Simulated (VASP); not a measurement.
Input:

```yaml
crystal:
  lattice:
    - [1.56509, -2.71082, 0.00000]
    - [1.56509, 2.71082, 0.00000]
    - [0.00000, 0.00000, 5.01173]
  atoms:
    - { symbol: Al, position: [0.66667, 0.33333, 0.50005] }
    - { symbol: Al, position: [0.33333, 0.66667, 0.00005] }
    - { symbol: N, position: [0.66667, 0.33333, 0.88195] }
    - { symbol: N, position: [0.33333, 0.66667, 0.38195] }
```

Computed with PBE GGA, VASP's PBE PAW potentials (set 64) (plane waves; VASP). Run with 600 eV cut-off, 8×8×4 Γ-centred mesh, Gaussian smearing of 0.050 eV, potentials Al N.

Each row applies one change to this cell, which was relaxed at other settings and keeps the small stress of the first row; at a fixed cut-off the stress holds a Pulay part, so it need not integrate to ΔE exactly. Stress is in GPa, positive when the cell is compressed.

```
change                                                   ΔE (meV/atom)    σxx    σyy    σzz  largest shear component, with its sign (GPa)
-------------------------------------------------------  -------------  -----  -----  -----  --------------------------------------------
none                                                               0.0  -0.25  -0.25   0.04                                          0.00
shear strain γ_yz = -2.0 %                                         1.7  -0.23  -0.24   0.09                                          2.50
shear strain γ_xy = -4.0 %                                         ___    ___    ___    ___                                           ___
uniaxial strain of -2.0 % along x with the ions relaxed            5.0   7.61   2.34   2.14                                          0.00
shear strain γ_yz = -1.5 % with the ions relaxed                   0.8  -0.27  -0.32   0.12                                          1.69
uniaxial strain of +0.5 % along y with the ions relaxed            0.3  -0.91  -2.16  -0.39                                          0.00
shear strain γ_xz = +3.0 %                                         ___    ___    ___    ___                                           ___
```

Problem. Some entries are withheld; supply them.

Solution. 
- shear strain γ_xy = -4.0 %, ΔE (meV/atom): 9.1
- shear strain γ_xy = -4.0 %, σxx: 0.10
- shear strain γ_xy = -4.0 %, σyy: 0.15
- shear strain γ_xy = -4.0 %, σzz: 0.06
- shear strain γ_xy = -4.0 %, largest shear component, with its sign (GPa): 6.85
- shear strain γ_xz = +3.0 %, ΔE (meV/atom): 3.7
- shear strain γ_xz = +3.0 %, σxx: -0.23
- shear strain γ_xz = +3.0 %, σyy: -0.21
- shear strain γ_xz = +3.0 %, σzz: 0.16
- shear strain γ_xz = +3.0 %, largest shear component, with its sign (GPa): -3.75

Failed runs are left out, and for metals the shear rows, which the mesh's noise covers.

The compound is AlN in the wurtzite structure.
